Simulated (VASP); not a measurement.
# LuSi2Os2 (I4/mmm) in VASP: single point with PBE0

Aim: the single point of LuSi2Os2 with PBE0.

Everything below comes from runs of VASP 6.6.1. Logs are shortened: lines on timing, memory, paths and dates and some standing lists are left out, and cuts for length are marked.

## 1. The structure

It takes space group I4/mmm (No. 139, tetragonal). The conventional cell has a = 4.109 Å, b = 4.109 Å, c = 9.761 Å, α = 90.00°, β = 90.00°, γ = 90.00°. Lu (site symmetry 4/mmm) has 10 Si at 3.17 to 3.61 Å and 8 Os at 3.19 Å as nearest neighbours. Si (site symmetry 4mm) is surrounded by 4 Os at 2.36 Å and 1 Si at 2.54 Å. Os (site symmetry -4m2) is surrounded by 4 Si at 2.36 Å.

The cell was built by a generator and needn't be a form met in nature.

## 2. Single point, PBE0

Input file POSCAR:

```
LuSi2Os2
1.0
    0.0000000000      4.1088390000      0.0000000000
    4.1088390000      0.0000000000      0.0000000000
    2.0544200000      2.0544200000     -4.8804660000
Lu Si Os
1 2 2
Direct
    0.0000000000      0.0000000000      0.0000000000
    0.3697000000      0.3697000000      0.2606000000
    0.6303000000      0.6303000000      0.7394000000
    0.7500000000      0.2500000000      0.5000000000
    0.2500000000      0.7500000000      0.5000000000
```

Input file INCAR.step1:

```
SYSTEM = LuSi2Os2
ALGO = Normal
EDIFF = 1E-5
ENCUT = 520
GGA = PE
ISIF = 2
ISMEAR = -1
LASPH = .True.
LREAL = .False.
LWAVE = .True.
NBANDS = 32
NELM = 100
PREC = Accurate
SIGMA = 0.0745
```

Input file INCAR.step2:

```
SYSTEM = LuSi2Os2
AEXX = 0.25
ALGO = Normal
EDIFF = 1E-7
ENCUT = 520
GGA = PE
HFRCUT = -1
ISIF = 2
ISMEAR = -1
ISTART = 1
LASPH = .True.
LCHARG = .True.
LELF = .True.
LHFCALC = .True.
LREAL = .False.
LVHAR = .True.
LWAVE = .False.
NBANDS = 32
NELM = 100
PREC = Accurate
PRECFOCK = Fast
SIGMA = 0.0745
```

Input file KPOINTS:

```
k-points
0
Gamma
  3 3 3
  0 0 0
```

Potentials or basis: VASP PAW PBE potentials, release 64 (Lu, Si, Os).

The run is started by

```bash
$ cat potpaw_PBE.64/Lu/POTCAR potpaw_PBE.64/Si/POTCAR potpaw_PBE.64/Os/POTCAR > POTCAR
$ cp INCAR.step1 INCAR
$ mpirun -np 1 vasp_std > vasp.out
$ cp INCAR.step2 INCAR
$ mpirun -np 1 vasp_std > vasp.out
```

OUTCAR:

```text
SYSTEM = LuSi2Os2
   AEXX = 0.25
   EDIFF = 1E-7
   ENCUT = 520
   GGA = PE
   ISIF = 2
   ISMEAR = -1
   ISTART = 1
   LASPH = .True.
   LHFCALC = .True.
   LREAL = .False.
   NELM = 100
   PREC = Accurate
   PRECFOCK = Fast

 ion  position               nearest neighbor table
   1  0.000  0.000  0.000-   3 3.17   2 3.17   3 3.17   2 3.17   2 3.17   3 3.17   3 3.17   2 3.17
                             4 3.19   5 3.19   5 3.19   4 3.19   5 3.19   4 3.19   5 3.19   4 3.19
   2  0.370  0.370  0.261-   5 2.36   4 2.36   4 2.36   5 2.36   3 2.54   1 3.17   1 3.17   1 3.17
                             1 3.17
   3  0.630  0.630  0.739-   5 2.36   4 2.36   4 2.36   5 2.36   2 2.54   1 3.17   1 3.17   1 3.17
                             1 3.17
   4  0.750  0.250  0.500-   2 2.36   3 2.36   3 2.36   2 2.36   5 2.91   5 2.91   5 2.91   5 2.91
                             1 3.19   1 3.19   1 3.19   1 3.19
   5  0.250  0.750  0.500-   2 2.36   3 2.36   3 2.36   2 2.36   4 2.91   4 2.91   4 2.91   4 2.91
                             1 3.19   1 3.19   1 3.19   1 3.19

  LATTYP: Found a body centered tetragonal cell.
 ALAT       =     4.1088390000
 C/A-ratio  =     2.3755936896

  Lattice vectors:

 A1 = (  -2.0544200000,   2.0544190000,   4.8804660000)
 A2 = (   2.0544190000,  -2.0544200000,   4.8804660000)
 A3 = (   2.0544200000,   2.0544200000,  -4.8804660000)

Analysis of symmetry for initial positions (statically):
=====================================================================
 Subroutine PRICEL returns:
 Original cell was already a primitive cell.

 Routine SETGRP: Setting up the symmetry group for a
 body centered tetragonal supercell.

 Subroutine GETGRP returns: Found 16 space group operations
 (whereof 16 operations were pure point group operations)
 out of a pool of 16 trial point group operations.

The static configuration has the point symmetry D_4h.

Analysis of symmetry for dynamics (positions and initial velocities):
=====================================================================
 Subroutine PRICEL returns:
 Original cell was already a primitive cell.

 Routine SETGRP: Setting up the symmetry group for a
 body centered tetragonal supercell.

 Subroutine GETGRP returns: Found 16 space group operations
 (whereof 16 operations were pure point group operations)
 out of a pool of 16 trial point group operations.

The dynamic configuration has the point symmetry D_4h.

 Subroutine INISYM returns: Found 16 space group operations
 (whereof 16 operations are pure point group operations),
 and found     1 'primitive' translations

----------------------------------------------------------------------------------------

                                     Primitive cell

  volume of cell :      82.3947

  direct lattice vectors                    reciprocal lattice vectors
     0.000000000  4.108839000  0.000000000     0.000000000  0.243377752  0.102449258
     4.108839000  0.000000000  0.000000000     0.243377752  0.000000000  0.102449258
     2.054420000  2.054420000 -4.880466000     0.000000000  0.000000000 -0.204898467

  length of vectors
     4.108839000  4.108839000  5.679809103     0.264061699  0.264061699  0.204898467

  position of ions in fractional coordinates (direct lattice)
     0.000000000  0.000000000  0.000000000
     0.369700000  0.369700000  0.260600000
     0.630300000  0.630300000  0.739400000
     0.750000000  0.250000000  0.500000000
     0.250000000  0.750000000  0.500000000

  ion indices of the primitive-cell ions
   primitive index   ion index
                 1           1
                 2           2
                 3           3
                 4           4
                 5           5

----------------------------------------------------------------------------------------

 KPOINTS: k-points

Automatic generation of k-mesh.
 Grid dimensions read from file:
 generate k-points for:    3    3    3

 Generating k-lattice:

  Cartesian coordinates                     Fractional coordinates (reciprocal lattice)
     0.000000000  0.081125917  0.034149753     0.333333333  0.000000000 -0.000000000
     0.081125917  0.000000000  0.034149753     0.000000000  0.333333333 -0.000000000
     0.000000000  0.000000000 -0.068299489     0.000000000  0.000000000  0.333333333

  Length of vectors
     0.088020566  0.088020566  0.068299489

  Shift w.r.t. Gamma in fractional coordinates (k-lattice)
     0.000000000  0.000000000  0.000000000

 Subroutine IBZKPT returns following result:
 ===========================================

 Found      6 irreducible k-points:

 Following reciprocal coordinates:
            Coordinates               Weight
  0.000000  0.000000  0.000000      1.000000
  0.333333  0.000000  0.000000      8.000000
  0.333333  0.333333  0.000000      8.000000
 -0.333333  0.333333  0.000000      4.000000
  0.000000  0.000000  0.333333      2.000000
 -0.333333  0.000000  0.333333      4.000000
   k-points           NKPTS =      6   k-points in BZ     NKDIM =     27   number of bands    NBANDS=     32
   number of dos      NEDOS =    301   number of ions     NIONS =      5
   total plane-waves  NPLWV =  43008
   dimension x,y,z NGX =    32 NGY =   32 NGZ =   42
   dimension x,y,z NGXF=    64 NGYF=   64 NGZF=   84
   ions per type =               1   2   2
   NGX,Y,Z   is equivalent  to a cutoff of  12.95, 12.95, 12.29 a.u.
   NGXF,Y,Z  is equivalent  to a cutoff of  25.89, 25.89, 24.59 a.u.
 SYSTEM =  LuSi2Os2
   PREC   = accura    normal or accurate (medium, high low for compatibility)
   ISTART =      1    job   : 0-new  1-cont  2-samecut
   ICHARG =      0    charge: 1-file 2-atom 10-const
   ISPIN  =      1    spin polarized calculation?
   LNONCOLLINEAR =      F non collinear calculations
   LSORBIT =      F    spin-orbit coupling
   LASPH  =      T    aspherical Exc in radial PAW
   ENCUT  =  520.0 eV  38.22 Ry    6.18 a.u.   7.64  7.64 10.56*2*pi/ulx,y,z
   NELM   =    100;   NELMIN=  2; NELMDL=  0     # of ELM steps
   EDIFF  = 0.1E-06   stopping-criterion for ELM
   LREAL  =      F    real-space projection
   EDIFFG = 0.1E-05   stopping-criterion for IOM
   NSW    =      0    number of steps for IOM
   IBRION =     -1    ionic relax: 0-MD 1-quasi-New 2-CG
   NFREE  =      0    steps in history (QN), initial steepest desc. (CG)
   ISIF   =      2    stress and relaxation
   ISYM   =      3    0-nonsym 1-usesym 2-fastsym
   POTIM  = 0.5000    time-step for ionic-motion
   TEBEG  =    0.0;   TEEND  =   0.0 temperature during run
   PSTRESS=    0.0 pullay stress
   NELECT =      49.0000    total number of electrons
   NUPDOWN=      -1.0000    fix difference up-down
   EMIN   =  10.00;   EMAX   =-10.00  energy-range for DOS
   EFERMI =   0.00;   METHOD = LEGACY
   ISMEAR =    -1;   SIGMA  =   0.07  broadening in eV -4-tet -1-fermi 0-gaus
   EFERMI_NEDOS =   21; number of points for ismear=-14 and -15
   IALGO  =     38    algorithm
   IMIX   =      1    mixing-type and parameters
     AMIX     =   0.40;   BMIX     =  1.00
     AMIX_MAG =   1.60;   BMIX_MAG =  1.00
  volume/ion in A,a.u.               =      16.48       111.21
  Fermi-wavevector in a.u.,A,eV,Ry     =   1.376703  2.601592 25.787284  1.895312
  Thomas-Fermi vector in A             =   2.501924
   LORBIT       =      0    0 simple, 1 ext, 2 COOP (PROOUT), +10 PAW based schemes
   GGA     = PE    functional components
   LHFCALC =     T    Hartree Fock is set to
   PRECFOCK=fast      Normal, Fast or Accurate (Low or Medium for compatibility)
   ENCUT4O =  -1.0   cutoff for four orbital integrals eV
   NKREDX  =     1    reduce k-point grid by
   NKREDY  =     1    reduce k-point grid by
   NKREDZ  =     1    reduce k-point grid by
   AEXX    =    0.2500 exact exchange contribution
   HFSCREEN=    0.0000 screening length (either q_TF or 0.3 A-1)
   HFSCREENC=   0.0000 screening length for correlation (either q_TF or 0.3 A-1)
   ENCUTFOCK=  -1.0 apply spherical cutoff to Coloumb kernel
   IVDW    =     0    specifies the selected vdW correction
   LEPSILON=     F    determine dielectric tensor
   LRPA    =     F    only Hartree local field effects (RPA)
 non-spin polarized calculation
  energy-cutoff  :      520.00
  volume of cell :       82.39
 maximum number of plane-waves:      2234
 NGX is ok and might be reduce to    30
  NGX = 18; NGY = 18; NGZ = 24

 number of electron      48.9999993 magnetization

 Free energy of the ion-electron system (eV)
  ---------------------------------------------------
  ext. energy  EPLUGINS =         0.00000000
  ---------------------------------------------------
  free energy    TOTEN  =       -50.73476989 eV

  energy without entropy =      -50.70640951  energy(sigma->0) =      -50.72058970

 E-fermi :   6.8141     XC(G=0):  -9.5100

 val. band max:        6.4629227214   @ k =   0.0000   0.0000   0.0000
 cond. band min:       6.8721649713   @ k =   0.3333   0.3333   0.0000
 fundamental gap:      0.4092422499
 Fermi energy:         6.8141477962

 k-point     1 :       0.0000    0.0000    0.0000
  band No.  band energies     occupation
      1     -52.7866      2.00000
      2     -22.1215      2.00000
      3     -22.1215      2.00000
      4     -22.0652      2.00000
      5      -6.4311      2.00000
      6      -2.8023      2.00000
[... 24 lines left out ...]
     31      11.7568      0.00000
     32      12.4484      0.00000

 k-point     2 :       0.3333    0.0000    0.0000
  band No.  band energies     occupation
      1     -52.7883      2.00000
      2     -22.1812      2.00000
      3     -22.1195      2.00000
      4     -22.0650      2.00000
      5      -5.1065      2.00000
      6      -2.8209      2.00000
[... 24 lines left out ...]
     31      13.1987      0.00000
     32      13.8312      0.00000

 k-point     3 :       0.3333    0.3333    0.0000
  band No.  band energies     occupation
      1     -52.7905      2.00000
      2     -22.1717      2.00000
      3     -22.1713      2.00000
      4     -22.0595      2.00000
      5      -4.1023      2.00000
      6      -2.7933      2.00000
[... 24 lines left out ...]
     31      12.5845      0.00000
     32      13.4276      0.00000

 k-point     4 :      -0.3333    0.3333    0.0000
  band No.  band energies     occupation
      1     -52.7901      2.00000
      2     -22.1767      2.00000
      3     -22.1703      2.00000
      4     -22.0571      2.00000
      5      -4.4678      2.00000
      6      -2.0501      2.00000
[... 24 lines left out ...]
     31      13.1605      0.00000
     32      13.1853      0.00000

 k-point     5 :       0.0000    0.0000    0.3333
  band No.  band energies     occupation
      1     -52.7857      2.00000
      2     -22.1240      2.00000
      3     -22.1240      2.00000
      4     -22.0728      2.00000
      5      -5.6815      2.00000
      6      -3.8860      2.00000
[... 24 lines left out ...]
     31      12.6054      0.00000
     32      13.0260      0.00000

 k-point     6 :      -0.3333    0.0000    0.3333
  band No.  band energies     occupation
      1     -52.7885      2.00000
      2     -22.1805      2.00000
      3     -22.1162      2.00000
      4     -22.0689      2.00000
      5      -4.1143      2.00000
      6      -3.9979      2.00000
[... 24 lines left out ...]
     31      12.2592      0.00000
     32      12.7309      0.00000

------------------------ aborting loop because EDIFF is reached ----------------------------------------

  FORCE on cell =-STRESS in cart. coord.  units (eV):
  Direction    XX          YY          ZZ          XY          YZ          ZX
  --------------------------------------------------------------------------------------
  -------------------------------------------------------------------------------------
  Total       -0.5495294     -0.5495294     -2.0202907     -0.0000000      0.0000002      0.0000002
  in kB      -10.6856746    -10.6856746    -39.2848326     -0.0000000      0.0000040      0.0000040
  external PRESSURE =     -20.2187272 kB  Pullay stress =       0.0000000 kB

 VOLUME and BASIS-vectors are now :
 -----------------------------------------------------------------------------
  energy-cutoff  :      520.00
  volume of cell :       82.39
      direct lattice vectors                 reciprocal lattice vectors
     0.000000000  4.108839000  0.000000000     0.000000000  0.243377752  0.102449258
     4.108839000  0.000000000  0.000000000     0.243377752  0.000000000  0.102449258
     2.054420000  2.054420000 -4.880466000     0.000000000  0.000000000 -0.204898467

 POSITION                                       TOTAL-FORCE (eV/Angst)
 -----------------------------------------------------------------------------------
      0.00000      0.00000      0.00000        -0.000000     -0.000000      0.000000
      2.05442      2.05442     -1.27185        -0.000000     -0.000000      0.545566
      4.10884      4.10884     -3.60862         0.000000      0.000000     -0.545566
      2.05442      4.10884     -2.44023         0.000000     -0.000000      0.000000
      4.10884      2.05442     -2.44023        -0.000000      0.000000      0.000000
 -----------------------------------------------------------------------------------
    total drift:                               -0.000000      0.000001      0.000000

  FREE ENERGIE OF THE ION-ELECTRON SYSTEM (eV)
  ---------------------------------------------------
  free  energy   TOTEN  =       -50.7347698944 eV

  energy  without entropy=      -50.7064095075  energy(sigma->0) =      -50.72058970
```

Wall time 9 min (1 thread of Intel Xeon 6975P-C (Granite Rapids), shared host); peak memory 0.22 GiB.

Results:

* Free energy: -50.7348 eV
* Pressure: -2.0 GPa
* Largest force: 0.546 eV/Å
* Band gap on the k mesh: none (metal or under the smearing width)

Forces on the atoms (eV/Å):
```
Lu   0.000  0.000  0.000
Si   0.000  0.000  0.546
Si   0.000  0.000 -0.546
Os   0.000  0.000  0.000
Os   0.000  0.000  0.000
```

Levels at points of the mesh, in eV from the Fermi level:
```tsv
k point	band 21	band 22	band 23	band 24	band 25	band 26	band 27	band 28
(0.00, 0.00, 0.00)	-1.61	-1.19	-0.49	-0.49	-0.35	0.90	3.51	4.47
```

Caveat: the k mesh is coarse (spacing up to 0.55 Å⁻¹), so the values aren't converged, least of all with exact exchange; the PAW data sets were made with another functional, which shifts forces and pressure a little.
